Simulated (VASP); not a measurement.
Input:

```xyz
2
Lattice="0.0000 2.9963 2.9963 2.9664 0.0000 2.9963 2.9664 2.9963 0.0000" Properties=species:S:1:pos:R:3 pbc="T T T"
Tm     2.9664     2.9963     2.9963
Te     0.0000     0.0000     0.0000
```

The numbers are results of PBEsol GGA, VASP's PBE PAW potentials (set 64) (plane waves; VASP), not measurements. Settings: 480 eV cut-off, 10×10×10 Γ-centred mesh, first-order Methfessel-Paxton smearing of 0.10 eV, potentials Tm_3 Te.

The 4f electrons are frozen in the core of the lanthanide potential, so 4f levels, which can set the real gap, and their magnetism are missing. Unless said otherwise, spin-orbit coupling is left out, though it shifts the bands of the heavy elements here.

Problem. What does the run give for the energy per atom (σ→0), band gap (on the k-mesh) with the smallest direct gap where there is one?

Solution. 
```json
{
  "band gap (on the k-mesh)": "none (metal, semimetal or under 0.01 eV)",
  "energy per atom (σ→0)": "-5.437 eV/atom"
}
```

Total energies compare only between runs with the same potentials, cut-off and functional.

The structure comes from a computed database's TmTe entry (Fm-3m); how it stands against other phases isn't given here. This cell was strained or had an atom moved on purpose. The electron count is odd and the run is not spin-polarised, which forces a metal.
